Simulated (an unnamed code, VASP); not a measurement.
## TiTe2: VASP beside the unnamed code

Wanted: the spread between two codes on one cell, functional and k mesh. Of the first pair: The structure shown is the start of the unnamed-code relaxation below; VASP solves that cell, so the two are compared at the walk's first step.

Calculated with the unnamed code; plane waves, with VASP 6.6.1 beside it; PBE.

## (1) The structure

The cell holds 3 atoms: 1 Ti and 2 Te. Cell: a = 3.942 Å, b = 3.942 Å, c = 30.424 Å, α = 90.0°, β = 90.0°, γ = 120.0°. Vacuum lies along c.

## (2) the unnamed code: relaxation, PBE

The unnamed code runs on its PAW soft_1 files.

The two programs are compared at the cell with which this relaxation starts, whose forces are those of its first step.

Input file input.yaml:

```yaml
crystal:
  lattice:
    - [3.9416872995, 0.0, 0.0]
    - [-1.9708436497, 3.4136013351, 0.0]
    - [0.0, 0.0, 30.424]
  atoms:
    - { symbol: Ti, position: [0.0, 0.0, 0.328687878] }
    - { symbol: Te, position: [0.3333333333, 0.6666666667, 0.383733158] }
    - { symbol: Te, position: [0.6666666667, 0.3333333333, 0.273642598] }
  periodic: [true, true, false]
kpoints:
  mp_grid: { grid: [12, 12, 1] }
hamiltonian:
  xc: pbe
  pseudopotentials: { kind: paw, paw: { folder: soft_1 } }
scf:
  occupations: { method: methfessel_paxton, width: 0.2 }
output:
  forces: true
  stress: true
  eigenvalues: true
relax:
  adjacent_minimum: "off"
  f_tol: 0.001
  max_steps: 60
```

Command:

```
$ dft run input.yaml --threads 8 --pin off --max-ram 16384MiB --backend cpu --events-out ev --progress --plain --runs-dir out
```

Numbers of over 12 decimals in the logs are rounded to 6 here.

What it wrote:

```text
Warning: output.stress: scf.convergence.dr2_threshold = 1e-9 eV (the default of a walk held to its f_tol) is looser than the 3e-10 eV advised for a printed stress (1e-10 eV for each atom of the cell: 3). What an SCF threshold leaves in a stress goes as its square root, and in the free energy as the threshold itself, and one threshold admits the most on a small cell: [figures from the program's tests cut] Every solve  [...]
Engine: dft, x86_64-unknown-linux-gnu
Pseudopotentials: kind: paw
Pseudopotential: Ti, paw, valence charge 12, recommended cutoff 420 eV (normal), soft_1/Ti.paw
Pseudopotential: Te, paw, valence charge 16, recommended cutoff 420 eV (normal), soft_1/Te.paw
Functional definition: PBE
  parameter kappa = 0.804
  parameter beta = 0.066725
  exchange = pbe_x(kappa = kappa, mu = beta*pi^2/3)
  correlation = pbe_c(beta = beta)
Crystal: 3 atoms, lattice volume = 409.366 Å³
Basis set: ecut = 420 eV, 8117 PW (Γ), exchange–correlation on 54×54×432 points (8 copies of the dense FFT grid, shifted against one another)
Bands: 27, of which v1, the nominal top of the filled ones, is band 22 counted from 1 (21 counted from 0)
Symmetry: 12 space group operations
Space group: P-3m1 (ITA 164), of the structure as read, at distance tolerance 7.4e-5 Å
k-points: 19 of 144
Non-local potential: Ti, projectors of the file, l = 0: 3, l = 1: 2, l = 2: 3, l = 3: 1
Non-local potential: Te, projectors of the file, l = 0: 2, l = 1: 2, l = 2: 2, l = 3: 1
PAW form: soft (Blöchl's): semilocal exchange-correlation on the pseudo side does not see the compensation charge
PAW one-centre angular grid: Ti, 590 points (default); XC on 64 Gauss nodes
PAW one-centre angular grid: Te, 590 points (default); XC on 64 Gauss nodes
Initial density: superposition of atomic densities (neutral atoms: chi_scale 0, normalization atom)
Initial wavefunctions: pseudopotential atomic-orbital guess
Functional: x = pbe(κ = 0.804, μ = 0.219515), c = pbe(β = 0.066725)
iter 1 solved again at ethr=2.67e-3 eV; its pass at ethr=3.10e-3 eV (dr2=1.17e0 eV) is discarded
SCF iter   1: F=—  HF=-16461.991430 eV  |F-HF|=—  |Δ(HF+E_count)|=         —  Δρ=1.56e-2  dr2=1.18e0  ethr=2.67e-3  ⟨swp⟩=1.5  Hψ=3880  notcnv=0
preconditioner: auto → LDOS  [metal: Δε(μ)=0.095 eV  Ē_g=6.033 eV  σ=0.200 eV  W_gap=0.37  n_scr=36 (ndim 8)  ℏωp=7.3 eV  f_vac=0.748  D(μ)=0.94/eV (n_scr^D=6)  β→1.0]
SCF iter   2: F=—  HF=-16462.137134 eV  |F-HF|=—  |Δ(HF+E_count)|=   1.46e-1  S|Δr|=    0.00e0  Δρ=1.17e-2  dr2=1.32e0  ethr=2.67e-3  ⟨swp⟩=4.2  Hψ=1311  notcnv=0
SCF iter   3: F=—  HF=-16461.764768 eV  |F-HF|=—  |Δ(HF+E_count)|=   3.72e-1  S|Δr|=    0.00e0  Δρ=3.01e-3  dr2=5.52e-2  ethr=2.67e-3  ⟨swp⟩=3.9  Hψ=1325  notcnv=0
SCF iter   4: F=—  HF=-16461.751147 eV  |F-HF|=—  |Δ(HF+E_count)|=   1.36e-2  S|Δr|=    0.00e0  Δρ=7.27e-4  dr2=2.75e-3  ethr=1.25e-4  ⟨swp⟩=4.0  Hψ=1112  notcnv=0
SCF iter   5: F=—  HF=-16461.751120 eV  |F-HF|=—  |Δ(HF+E_count)|=   2.69e-5  S|Δr|=    0.00e0  Δρ=3.46e-4  dr2=1.13e-3  ethr=6.24e-6  ⟨swp⟩=2.9  Hψ=918  notcnv=0
SCF iter   6: F=—  HF=-16461.751079 eV  |F-HF|=—  |Δ(HF+E_count)|=   4.06e-5  S|Δr|=    0.00e0  Δρ=8.72e-5  dr2=5.48e-5  ethr=2.58e-6  ⟨swp⟩=1.5  Hψ=561  notcnv=0
SCF iter   7: F=—  HF=-16461.751153 eV  |F-HF|=—  |Δ(HF+E_count)|=   7.39e-5  S|Δr|=    0.00e0  Δρ=2.04e-5  dr2=1.88e-6  ethr=1.25e-7  ⟨swp⟩=2.9  Hψ=826  notcnv=0
SCF iter   8: F=-16461.751156 eV  HF=-16461.751156 eV  |F-HF|=6.09e-8  |Δ(HF+E_count)|=   2.68e-6  S|Δr|=    0.00e0  Δρ=3.28e-6  dr2=8.10e-8  ethr=2.27e-10  ⟨swp⟩=10.8  Hψ=3581  notcnv=0
SCF 1 converged in 8 iterations: F = -16461.751156 eV  dr2 = 8.10e-8
  greatest PAW one-centre occupation: 0.999 electrons in one spin orbital (limit 2), on the Ti atom at site 0 (counted from 0), in its partial waves of l = 0
relax step   1: F+E_penalty+E_count = -16461.75115611 eV  Δ(F+E_penalty+E_count) = +0.000e0 eV  max|allowed force component| = 1.261e-1 eV/Å  Δτ_max = 0.0000 Å  (8 SCF iters, dr2 threshold 1.00e-7 eV, accepted)
[...]
relax step   2: F+E_penalty+E_count = -16461.74917573 eV  Δ(F+E_penalty+E_count) = +1.980e-3 eV  max|allowed force component| = 1.774e-1 eV/Å  Δτ_max = 0.0405 Å  (6 SCF iters, dr2 threshold 9.93e-7 eV, rejected (line search))
[...]
relax step   3: F+E_penalty+E_count = -16461.75331141 eV  Δ(F+E_penalty+E_count) = -2.155e-3 eV  max|allowed force component| = 3.451e-3 eV/Å  Δτ_max = 0.0166 Å  (6 SCF iters, dr2 threshold 1.00e-7 eV, accepted)
[...]
relax step   4: F+E_penalty+E_count = -16461.75331282 eV  Δ(F+E_penalty+E_count) = -1.411e-6 eV  max|allowed force component| = 1.168e-3 eV/Å  Δτ_max = 0.0006 Å  (5 SCF iters, accepted)
[...]
relax step   5: F+E_penalty+E_count = -16461.75331301 eV  Δ(F+E_penalty+E_count) = -1.818e-7 eV  max|allowed force component| = 2.815e-7 eV/Å  Δτ_max = 0.0002 Å  (4 SCF iters, accepted)
SCF converged after 4 iterations
Stability not checked: this state was not tested for a lower state beside it, because cold or Methfessel-Paxton smearing, or corrected tetrahedra, fill the levels in a way that the test cannot read (fill_not_monotonic; see scf.lower_state_search)
Free energy (F): -16461.753313 eV
Harris-Foulkes:  -16461.753313 eV  (|F-HF|=2.51e-10)
Internal energy: -16461.757347 eV  (E = F + TS)
E sigma→0 (E₀):  -16461.754322 eV
Entropy (-TS):   0.004034 eV (1.345 meV/atom)
Fermi energy:    -4.996679 eV
--- Per-component energies (eV) ---
  E_band       = -1334.012496
  E_kinetic    = 620.716341
  E_local      = -80798.734111  (includes V_loc(G=0)·N_el)
  E_nonlocal   = 192.876447
  E_hartree    = 39982.555437
  E_xc         = -359.070206
  E_vxc        = -346.606499  (∫ρ·V_xc dr)
  E_paw        = -10385.584132  (= ΣΔE_a)
  E_vpaw       = -967.373594  (= ΣTr[D̂ρ^β])
  E_aug_tail   = 0.000107  (compensation charges beyond the density's cutoff)
  E_ewald      = 34285.482769
  E_smearing   = 0.004034  (= −TS)
  E_closure    = 0.000000  (closes the sum)
  Σ components = -16461.753313   (vs F -16461.753313, Δ=0.00e0)
--- Forces (eV/Å), atoms counted from 1 ---
  atom   1  Ti     0.00000000     0.00000000     0.00000000
  atom   2  Te     0.00000000    -0.00000000    -0.00000028
  atom   3  Te    -0.00000000     0.00000000     0.00000028
  max |Σ_I F_I| component: 4.63e-18 eV/Å
--- 2D stress c σ (N/m, compression-positive) ---
       -2.318905      -0.000000      -0.000000
       -0.000000      -2.318905       0.000000
        0.000000       0.000000       0.000000
  P = ½ c Tr σ = -2.3189 N/m
--- Band table (eV; the first three rows and the last of 19) ---
  k-point 0: bands = [... 18 lower, -6.8174, -5.9442, -4.7563, -4.7563, -4.3944, -4.3545, -4.3545, -1.9610, ... 1 higher]
  k-point 1: bands = [... 18 lower, -6.8043, -5.7686, -5.2667, -5.0325, -4.5969, -4.1365, -4.0562, -2.3554, ... 1 higher]
  k-point 2: bands = [... 18 lower, -6.7757, -6.2751, -5.5828, -5.4190, -4.6938, -3.9351, -3.8984, -2.8778, ... 1 higher]
  k-point 18: bands = [... 18 lower, -8.3867, -7.3627, -6.7759, -6.7759, -4.3331, -3.9773, -3.9773, -2.7912, ... 1 higher]
--- Relaxed structure (5 steps of the walk, 4 accepted, 0 SCFs on fresh bases) ---
  F+E_penalty+E_count = -16461.75331301 eV   max|allowed force component| = 2.815e-7 eV/Å
  cell:  # Å, volume = 409.3655 Å³
    - [3.941687, -2.8867608666793812e-11, 0.0]
    - [-1.970844, 3.413601, 0.0]
    - [0.0, 0.0, 30.424]
  atoms:
    - { symbol: Ti, position: [0, 0, 0.328688] }
    - { symbol: Te, position: [0.333333, 0.666667, 0.383172] }
    - { symbol: Te, position: [0.666667, 0.333333, 0.274203] }
```

Elapsed: 3.9 s, on 8 threads of AMD EPYC 9B45 (Zen 5), shared host; peak memory 1.1 GiB.

The column dr2 measures how far the density is from self-consistency, as an energy; F and HF (Harris–Foulkes) agree once it is small.

## (3) VASP: single point, PBE, start cell, pair 1

The same cell, functional, mesh and smearing now go to VASP, with its own data sets.

Lines of VASP's logs that name or quote its potential files are left out.

Input file INCAR:

```
SYSTEM = TiTe2
PREC = Accurate
ENCUT = 400
EDIFF = 1E-06
NELM = 120
ISMEAR = 1
SIGMA = 0.2
LREAL = .FALSE.
ALGO = Normal
GGA = PE
NBANDS = 18
LASPH = .TRUE.
LORBIT = 11
LWAVE = .FALSE.
LCHARG = .FALSE.
ISIF = 2
LDIPOL = .TRUE.
IDIPOL = 3
DIPOL = 0.5 0.5 0.329
LVHAR = .TRUE.
GGA_COMPAT = .FALSE.
NELMDL = -8
KPAR = 2
```

Input file POSCAR:

```
TiTe2
1.0
    3.9416872995      0.0000000000      0.0000000000
   -1.9708436497      3.4136013351      0.0000000000
    0.0000000000      0.0000000000     30.4240000000
Ti Te
1 2
Direct
    0.0000000000      0.0000000000      0.3286878780
    0.3333333333      0.6666666667      0.3837331712
    0.6666666667      0.3333333333      0.2736425848
```

Input file KPOINTS:

```
Automatic mesh
0
Gamma
12 12 1
0 0 0
```

Potentials, in the order of the species: Ti_sv and Te (PBE family, release 64).

Command:

```
$ mpirun -np 2 vasp_std
```

What it wrote:

```text
[banner, memory and clock lines left out]
running    2 mpi-ranks, on    1 nodes
 distrk:  each k-point on    1 cores,    2 groups
 distr:  one band on    1 cores,    1 groups

 POSCAR found type information on POSCAR TiTe
 POSCAR found :  2 types and       3 ions
 LDA part: xc-table for (Slater+PW92), standard interpolation
 POSCAR, INCAR and KPOINTS ok, starting setup
 FFT: planning ... GRIDC
 FFT: planning ... GRID_SOFT
 FFT: planning ... GRID
 WAVECAR not read
 entering main loop
       N       E                     dE             d eps       ncg     rms          rms(c)
DAV:   1     0.134494997969E+03    0.13449E+03   -0.90562E+03   852   0.782E+02
DAV:   2    -0.277909021088E+00   -0.13477E+03   -0.13282E+03   914   0.206E+02
DAV:   3    -0.178667560560E+02   -0.17589E+02   -0.17528E+02  1296   0.657E+01
DAV:   4    -0.188586299682E+02   -0.99187E+00   -0.98723E+00   950   0.154E+01
DAV:   5    -0.189596455846E+02   -0.10102E+00   -0.10097E+00  1098   0.389E+00
DAV:   6    -0.189604077696E+02   -0.76219E-03   -0.76212E-03   952   0.445E-01
DAV:   7    -0.189604283345E+02   -0.20565E-04   -0.20565E-04  1112   0.666E-02
DAV:   8    -0.189604285022E+02   -0.16778E-06   -0.16748E-06   952   0.665E-03    0.116E+01
DAV:   9    -0.192589904449E+02   -0.29856E+00   -0.48500E+01   770   0.410E+01    0.191E+01
DAV:  10    -0.167512253573E+02    0.25078E+01   -0.58836E+01   864   0.416E+01    0.721E+00
DAV:  11    -0.162970174869E+02    0.45421E+00   -0.14562E+00   794   0.763E+00    0.373E+00
DAV:  12    -0.161337738370E+02    0.16324E+00   -0.24213E+00   920   0.962E+00    0.231E+00
DAV:  13    -0.161368830688E+02   -0.31092E-02   -0.12588E+00   842   0.757E+00    0.175E+00
DAV:  14    -0.160840927021E+02    0.52790E-01   -0.25077E-01   818   0.342E+00    0.336E-01
[...]
DAV:  21    -0.160845342325E+02   -0.89432E-04   -0.17747E-05   850   0.268E-02    0.115E-02
DAV:  22    -0.160845572667E+02   -0.23034E-04   -0.10296E-06   656   0.611E-03    0.547E-03
DAV:  23    -0.160845900759E+02   -0.32809E-04   -0.15451E-06   714   0.354E-03    0.271E-03
DAV:  24    -0.160845974058E+02   -0.73299E-05   -0.16301E-07   610   0.163E-03    0.303E-03
DAV:  25    -0.160846043830E+02   -0.69771E-05   -0.25627E-07   622   0.200E-03    0.150E-03
DAV:  26    -0.160846062420E+02   -0.18590E-05   -0.53027E-08   454   0.138E-03    0.741E-04
DAV:  27    -0.160846079859E+02   -0.17439E-05   -0.61461E-08   492   0.105E-03    0.457E-04
DAV:  28    -0.160846086858E+02   -0.69991E-06   -0.16001E-08   430   0.550E-04
   1 F= -.16084609E+02 E0= -.16085924E+02  d E =0.394579E-02
```

Hardware: 2 MPI ranks of Intel Xeon Platinum 8259CL at 2.50GHz (Skylake/Cascade Lake), shared host.

Parts of OUTCAR (step 3):

```text
ion  position               nearest neighbor table
   1  0.000  0.000  0.329-   3 2.83   2 2.83   3 2.83   2 2.83   3 2.83   2 2.83
   2  0.333  0.667  0.384-   1 2.83   1 2.83   1 2.83
   3  0.667  0.333  0.274-   1 2.83   1 2.83   1 2.83

  LATTYP: Found a hexagonal cell.
 ALAT       =     3.9416872995
 C/A-ratio  =     7.7185219649

 Subroutine GETGRP returns: Found 12 space group operations
 (whereof  6 operations were pure point group operations)

The static configuration has the point symmetry C_3v.
 The point group associated with its full space group is D_3d.

 Found     19 irreducible k-points:

   k-points           NKPTS =     19   k-points in BZ     NKDIM =     19   number of bands    NBANDS=     18

   dimension x,y,z NGX =    28 NGY =   28 NGZ =  200
   dimension x,y,z NGXF=    56 NGYF=   56 NGZF=  400

   ENCUT  =  400.0 eV  29.40 Ry    5.42 a.u.   6.43  6.43 49.61*2*pi/ulx,y,z

   NELECT =      24.0000    total number of electrons

 k-points in reciprocal lattice and weights: Automatic mesh
   0.00000000  0.00000000  0.00000000       0.007
   0.08333333  0.00000000  0.00000000       0.042
   0.16666667  0.00000000  0.00000000       0.042
   0.25000000  0.00000000  0.00000000       0.042
   0.33333333  0.00000000  0.00000000       0.042
   0.41666667  0.00000000  0.00000000       0.042
   0.50000000  0.00000000  0.00000000       0.021
   0.08333333  0.08333333  0.00000000       0.042
   0.16666667  0.08333333  0.00000000       0.083
[...]
0.33333333  0.25000000  0.00000000       0.083
   0.33333333  0.33333333  0.00000000       0.014

 dipolmoment           0.000000      0.000000      0.000003 electrons x Angstroem

 average (electrostatic) potential at core
       1 -84.5929       2 -96.6485       3 -96.6485

 E-fermi :  -2.6923

 k-point     1 :       0.0000    0.0000    0.0000
  band No.  band energies     occupation
    ...
      6     -13.4445      2.00000
      7      -6.5057      2.00000
      8      -4.4605      2.00000
      9      -4.4605      2.00000
     10      -3.6679      2.00000
     11      -2.4435     -0.07080
     12      -2.4435     -0.07080
     13      -2.1061     -0.00027
     14      -2.0337     -0.00003
     15      -2.0337     -0.00003
    ...

 k-point     2 :       0.0833    0.0000    0.0000
  band No.  band energies     occupation
    ...
      8      -4.7124      2.00000
      9      -4.4484      2.00000
     10      -3.4877      2.00000
     11      -2.9459      2.07037
     12      -2.7122      1.16784
     13      -2.2937     -0.01636
     14      -1.8236     -0.00000
     15      -1.7598     -0.00000
     16      -0.0839     -0.00000
     17       0.2160     -0.00000
    ...

 k-point     3 :       0.1667    0.0000    0.0000
  band No.  band energies     occupation
    ...
      8      -5.1692      2.00000
      9      -4.4223      2.00000
     10      -3.9516      2.00000
     11      -3.3026      2.00014
     12      -3.0922      2.01602
     13      -2.3897     -0.05417
     14      -1.6287     -0.00000
     15      -1.6071     -0.00000
     16      -0.6026     -0.00000
     17       0.0567     -0.00000
    ...

  Total       -2.2260266     -2.2260266     -0.4644363     -0.0000000      0.0000000      0.0000000
  in kB       -8.7122363     -8.7122363     -1.8177136     -0.0000000      0.0000000      0.0000000
  external PRESSURE =      -6.4140621 kB  Pullay stress =       0.0000000 kB

  energy-cutoff  :      400.00
  volume of cell :      409.37
      direct lattice vectors                 reciprocal lattice vectors
     3.941687299  0.000000000  0.000000000     0.253698461  0.146472875  0.000000000
    -1.970843650  3.413601335  0.000000000     0.000000000  0.292945749  0.000000000
     0.000000000  0.000000000 30.424000000     0.000000000  0.000000000  0.032868788

 POSITION                                       TOTAL-FORCE (eV/Angst)
 -----------------------------------------------------------------------------------
      0.00000      0.00000     10.00000        -0.000000      0.000000     -0.000000
     -0.00000      2.27573     11.67470        -0.000000     -0.000000     -0.116322
      1.97084      1.13787      8.32530         0.000000      0.000000      0.116322
 -----------------------------------------------------------------------------------
    total drift:                               -0.000000     -0.000000      0.000026

  FREE ENERGIE OF THE ION-ELECTRON SYSTEM (eV)
  ---------------------------------------------------
  free  energy   TOTEN  =       -16.0846086858 eV

  energy  without entropy=      -16.0885544774  energy(sigma->0) =      -16.08592395

 vacuum level on the upper side and lower side of the slab         2.308         2.308

 total charge
# of ion       s       p       d       tot
------------------------------------------
    1        2.163   6.108   1.793  10.064
    2        1.379   1.994   0.026   3.400
    3        1.379   1.994   0.026   3.400
--------------------------------------------------
tot          4.921  10.097   1.846  16.864

[... 3 further parts left out ...]
```

This run has no spin polarisation, so a moment on Ti, if there is one, isn't seen.

## (4) Side by side

Known differences besides the potentials themselves: the unnamed code cuts the interaction across the vacuum, VASP repeats the sheet with a dipole correction (LDIPOL); the data sets hold 44 valence electrons in the unnamed code (on its PAW soft_1 files) and 24 in VASP; the cutoff is 420 eV in the unnamed code and 400 eV in VASP. Total energies have different zeros and are not compared.

Forces (eV/Å; atoms numbered as in POSCAR):

```
atom       unnamed x, y, z          VASP x, y, z
 Ti1   0.000, 0.000, 0.000   0.000, 0.000, 0.000
 Te2  0.000, 0.000, -0.126  0.000, 0.000, -0.116
 Te3   0.000, 0.000, 0.126   0.000, 0.000, 0.116
```

The forces differ by 4.6 meV/Å r.m.s., which is 8.4 % of the r.m.s. force of 0.055 eV/Å (both taken over all components). Where the cell holds vacuum, a pressure given here is an average over it and none of the material.

## (5) the unnamed code: relaxation, PBE

This run makes the geometry at which the two programs are then compared.

The structure compared here is the end of the unnamed-code relaxation.

This is the run of step 2 again, met here at its other cell.

## (6) VASP: single point, PBE, relaxed atoms in a fixed cell, pair 2

The same cell, functional, mesh and smearing now go to VASP, with its own data sets.

INCAR is that of step 3.

Input file POSCAR:

```
TiTe2
1.0
    3.9416872995      0.0000000000      0.0000000000
   -1.9708436497      3.4136013351      0.0000000000
    0.0000000000      0.0000000000     30.4240000000
Ti Te
1 2
Direct
    0.0000000000      0.0000000000      0.3286878780
    0.3333333333      0.6666666667      0.3831724294
    0.6666666667      0.3333333333      0.2742033266
```

KPOINTS is that of step 3.

Command:

```
$ mpirun -np 2 vasp_std
```

What it wrote:

```text
[... set-up lines as in an earlier step ...]
 entering main loop
       N       E                     dE             d eps       ncg     rms          rms(c)
DAV:   1     0.134844637800E+03    0.13484E+03   -0.90600E+03   852   0.782E+02
DAV:   2    -0.344194373925E+00   -0.13519E+03   -0.13329E+03   922   0.206E+02
DAV:   3    -0.178223357861E+02   -0.17478E+02   -0.17419E+02  1288   0.656E+01
DAV:   4    -0.188252565414E+02   -0.10029E+01   -0.99824E+00   934   0.155E+01
[...]
DAV:  26    -0.160864648008E+02   -0.20732E-05   -0.40591E-08   500   0.854E-04    0.877E-04
DAV:  27    -0.160864663231E+02   -0.15223E-05   -0.72982E-08   442   0.151E-03    0.518E-04
DAV:  28    -0.160864669770E+02   -0.65394E-06   -0.21161E-08   442   0.559E-04
   1 F= -.16086467E+02 E0= -.16087835E+02  d E =0.410419E-02
```

Parts of OUTCAR (step 6):

```text
  Total       -2.0015544     -2.0015544     -0.0438017     -0.0000000     -0.0000000      0.0000000
  in kB       -7.8336959     -7.8336959     -0.1714314     -0.0000000     -0.0000000      0.0000000
  external PRESSURE =      -5.2796077 kB  Pullay stress =       0.0000000 kB

 POSITION                                       TOTAL-FORCE (eV/Angst)
 -----------------------------------------------------------------------------------
      0.00000      0.00000     10.00000        -0.000000      0.000000     -0.000000
     -0.00000      2.27573     11.65764         0.000000     -0.000000      0.009355
      1.97084      1.13787      8.34236        -0.000000      0.000000     -0.009355
 -----------------------------------------------------------------------------------
    total drift:                               -0.000000     -0.000000      0.000027

  FREE ENERGIE OF THE ION-ELECTRON SYSTEM (eV)
  ---------------------------------------------------
  free  energy   TOTEN  =       -16.0864669770 eV

  energy  without entropy=      -16.0905711692  energy(sigma->0) =      -16.08783504

[... 2 parts as in an earlier step ...]

[... 1 further part left out ...]
[key lines of the parts left out:]
E-fermi :  -2.6938
```

The run ends at a pressure of -0.53 GPa, with forces up to 0.0094 eV/Å.

## (7) Differences

What differs besides the data sets and the points named for the pairs above, as far as they apply: the data sets hold 44 valence electrons in the unnamed code (on its PAW soft_1 files) and 24 in VASP. Total energies have different zeros and are not compared.

The largest component of a force difference here is 9 meV/Å. Where the cell holds vacuum, a pressure given here is an average over it and none of the material.

(Continued in part 2 of 2.)

[Lines on the potential files, build, host, timing and source positions are cut from VASP's logs without a mark.]

[Logs are printed without paths, hosts, clocks, repeated set-up lines and the standing remarks that a program may print on its own settings, such as how far it seeks lower states.]

[Hosts, paths, dates, database ids (printed as entryN), source tags and the programs' standing remarks are cut or masked in the printed files.]

[VASP runs that did not converge can be left out without a line of their own.]
